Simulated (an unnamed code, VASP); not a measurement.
# Cross-check of MoS2 (MoS2 on Mo(110)) between VASP and the unnamed code, part 3 of 3

Aim: how closely do two programs agree when they are given the same cell, functional and k mesh? The cell is taken from a series of runs on this material, whose earlier steps may have relaxed, scaled, displaced or heated it; both programs get it as it stands.

VASP 6.6.1 and the unnamed code.

So far: The structure; the unnamed code: single point, PBE with D3(BJ), pair 1; VASP: single point, PBE with D3(BJ), pair 1; Comparison; the unnamed code: single point, PBE with D3(BJ), pair 2.

**6. VASP: single point, PBE with D3(BJ), pair 2**

Level of this step: PBE with D3(BJ), no spin polarisation; plane waves and PAW (Mo_sv, S) (VASP).

The same cell, functional, mesh and smearing now go to VASP, with its own data sets.

The input, INCAR:

```
SYSTEM = Mo29S10
PREC = Accurate
ENCUT = 400
EDIFF = 1E-06
NELM = 120
ISMEAR = -1
SIGMA = 0.1
LREAL = Auto
ALGO = Normal
GGA = PE
IVDW = 12
NBANDS = 272
LASPH = .TRUE.
LORBIT = 11
LWAVE = .FALSE.
LCHARG = .FALSE.
ISIF = 2
GGA_COMPAT = .FALSE.
KPAR = 4
```

The input, POSCAR:

```
Mo29S10
1.0
    5.5079200000      0.0000000000      0.0000000000
    2.7539600000      7.9500000000      0.0000000000
    0.0000000000      0.0000000000     27.1833700000
Mo S
29 10
Direct
    0.8366700000      0.6659000000      0.2757100000
    0.7475100000      0.5010900000      0.3572600000
    0.8369800000      0.6657100000      0.4404200000
    0.7486300000      0.5018400000      0.5217400000
    0.3329900000      0.6661800000      0.2763200000
    0.2481100000      0.4997800000      0.3577800000
    0.3330400000      0.6674000000      0.4399000000
    0.2515100000      0.5011300000      0.5226900000
    0.6687300000      0.3324700000      0.2758600000
    0.5818000000      0.1663300000      0.3583000000
    0.6656600000      0.3328300000      0.4400500000
    0.5822200000      0.1658200000      0.5225000000
    0.1644900000      0.3336300000      0.2765100000
    0.0848000000      0.1664300000      0.3577800000
    0.1642500000      0.3354600000      0.4403200000
    0.0820600000      0.1669100000      0.5232700000
    0.4998300000      0.0007800000      0.2760100000
    0.4167500000      0.8319000000      0.3579700000
    0.4992500000      0.0007400000      0.4406100000
    0.4181800000      0.8336900000      0.5228300000
    0.9978400000      0.0015800000      0.2760900000
    0.9158200000      0.8339500000      0.3580800000
    0.0011000000      0.0019100000      0.4411100000
    0.9150400000      0.8315200000      0.5223200000
    0.7997400000      0.4011000000      0.6666400000
    0.3995200000      0.2002300000      0.6666700000
    0.0020600000      0.0002300000      0.6663900000
    0.6015500000      0.7994400000      0.6669700000
    0.1995000000      0.6000400000      0.6660200000
    0.5298500000      0.5996100000      0.7244000000
    0.5332700000      0.6009600000      0.6088700000
    0.1336200000      0.4001500000      0.7238500000
    0.1339400000      0.4001500000      0.6093700000
    0.7319100000      0.2005300000      0.7241200000
    0.7326800000      0.2000500000      0.6087200000
    0.3336900000      0.0007500000      0.7236900000
    0.3331800000      0.0009300000      0.6086000000
    0.9333700000      0.8010600000      0.7237800000
    0.9348000000      0.7983500000      0.6089400000
```

The input, KPOINTS:

```
Automatic mesh
0
Gamma
4 3 1
0 0 0
```

The projector-augmented-wave data sets are Mo_sv and S (PBE family, release 64).

Launch:

```console
> mpirun -np 4 vasp_std
```

Numbers of over 12 decimals in the logs are rounded to 6 here.

Log:

```text
[banner, memory and clock lines left out]
running    4 mpi-ranks, on    1 nodes
[...]
LDA part: xc-table for (Slater+PW92), standard interpolation
 [... a notice as in an earlier step ...]

 POSCAR, INCAR and KPOINTS ok, starting setup
[...]
entering main loop
       N       E                     dE             d eps       ncg     rms          rms(c)
DAV:   1     0.448025084433E+04    0.44803E+04   -0.26050E+05  4736   0.132E+03
DAV:   2    -0.128838991944E+03   -0.46091E+04   -0.44912E+04  4352   0.430E+02
DAV:   3    -0.374056582626E+03   -0.24522E+03   -0.23689E+03  5312   0.793E+01
DAV:   4    -0.384463154734E+03   -0.10407E+02   -0.10105E+02  4800   0.130E+01
[...]
DAV:  43    -0.357973426450E+03   -0.20402E-05   -0.79483E-08  2208   0.483E-04    0.615E-04
DAV:  44    -0.357973427526E+03   -0.10764E-05   -0.53428E-08  2200   0.423E-04    0.774E-04
DAV:  45    -0.357973428136E+03   -0.60965E-06   -0.25113E-08  2168   0.301E-04
   1 F= -.37784886E+03 E0= -.37739595E+03  d E =-.905825E+00
```

Parts of OUTCAR (step 6):

```text
 Edisp (eV)  -19.87543

  Total     -53.33357   -64.99369   -36.16599    -1.23730    -0.41840     0.49290
  in kB     -71.78822   -87.48301   -48.68026    -1.66543    -0.56317     0.66346
  external pressure =      -69.32 kB  Pullay stress =        0.00 kB

 POSITION                                       TOTAL-FORCE (eV/Angst)
 -----------------------------------------------------------------------------------
      6.44217      5.29391      7.49473        -0.078976      0.071468      1.090009
      5.49721      3.98367      9.71153         0.106994     -0.122261     -0.349371
      6.44336      5.29239     11.97210        -0.217218      0.020534      0.196419
      5.50544      3.98963     14.18265        -0.296813      0.251957     -0.252986
      3.66872      5.29613      7.51131        -0.009346      0.058019      0.899055
      2.74294      3.97325      9.72567         0.078724     -0.009142     -0.413063
      3.67235      5.30583     11.95796        -0.020218      0.057132      0.451651
      2.76539      3.98398     14.20848        -0.375333     -0.661315     -0.630593
      4.59892      2.64314      7.49880        -0.069627      0.004053      1.044048
      3.66257      1.32232      9.73980         0.119966      0.033788     -0.502802
      4.58300      2.64600     11.96204         0.014087      0.030011      0.444774
      3.66348      1.31827     14.20331         0.421786      0.501344     -0.586874
      1.82480      2.65236      7.51647         0.072864      0.008877      0.867674
      0.92541      1.32312      9.72567        -0.169639      0.019982     -0.344098
[...]
-----------------------------------------------------------------------------------
    total drift:                                0.000458     -0.000931     -0.001070

  FREE ENERGIE OF THE ION-ELECTRON SYSTEM (eV)
  ---------------------------------------------------
  free  energy   TOTEN  =      -377.8488598778 eV

  energy  without entropy=     -376.9430345671  energy(sigma->0) =     -377.39594722

[... 1 part as in an earlier step ...]

[... 1 further part left out ...]
[key lines of the parts left out:]
E-fermi :   3.7990
```

**7. Comparison**

What differs besides the data sets and the points named for the pairs above, as far as they apply: the cutoff is 420 eV in the unnamed code and 400 eV in VASP (PREC = Accurate, projectors in real space). Total energies have different zeros and are not compared.

Forces on 9 of the 39 atoms, those with the largest forces and the largest differences (eV/Å; atoms numbered as in POSCAR):

| atom | unnamed code x, y, z | VASP x, y, z |
| --- | --- | --- |
| Mo1 | -0.078, 0.070, 1.111 | -0.079, 0.071, 1.090 |
| Mo5 | -0.011, 0.057, 0.921 | -0.009, 0.058, 0.899 |
| Mo9 | -0.068, 0.004, 1.066 | -0.070, 0.004, 1.044 |
| Mo13 | 0.071, 0.010, 0.889 | 0.073, 0.009, 0.868 |
| Mo17 | -0.022, -0.076, 1.022 | -0.023, -0.077, 1.001 |
| Mo21 | 0.028, -0.053, 1.085 | 0.029, -0.054, 1.064 |
| S31 | 0.255, -0.201, -1.059 | 0.254, -0.199, -1.048 |
| S33 | 0.187, 0.119, -1.063 | 0.186, 0.118, -1.049 |
| S37 | -0.385, -0.071, -1.064 | -0.383, -0.070, -1.053 |

The forces differ by 6.8 meV/Å r.m.s., which is 1.7 % of the r.m.s. force of 0.408 eV/Å (both taken over all components). Where the cell holds vacuum, a pressure given here is an average over it and none of the material.

**8. What came out**

* r.m.s. force difference (single point, PBE with D3(BJ), pair 1): 0.66 % of the r.m.s. force
* r.m.s. force difference (single point, PBE with D3(BJ), pair 2): 1.7 % of the r.m.s. force

In words: The r.m.s. force difference is 1.7 % of the r.m.s. force (single point, PBE with D3(BJ), pair 2), within the 3 % picked in this series as the mark of a large difference. How closely two codes agree says nothing of how well the functional describes the real material.

[Lines on the potential files, build, host, timing and source positions are cut from VASP's logs without a mark.]

[Logs are printed without paths, hosts, clocks, repeated set-up lines and the standing remarks that a program may print on its own settings, such as how far it seeks lower states.]

[Hosts, paths, dates, database ids (printed as entryN), source tags and the programs' standing remarks are cut or masked in the printed files.]

[VASP runs that did not converge can be left out without a line of their own.]
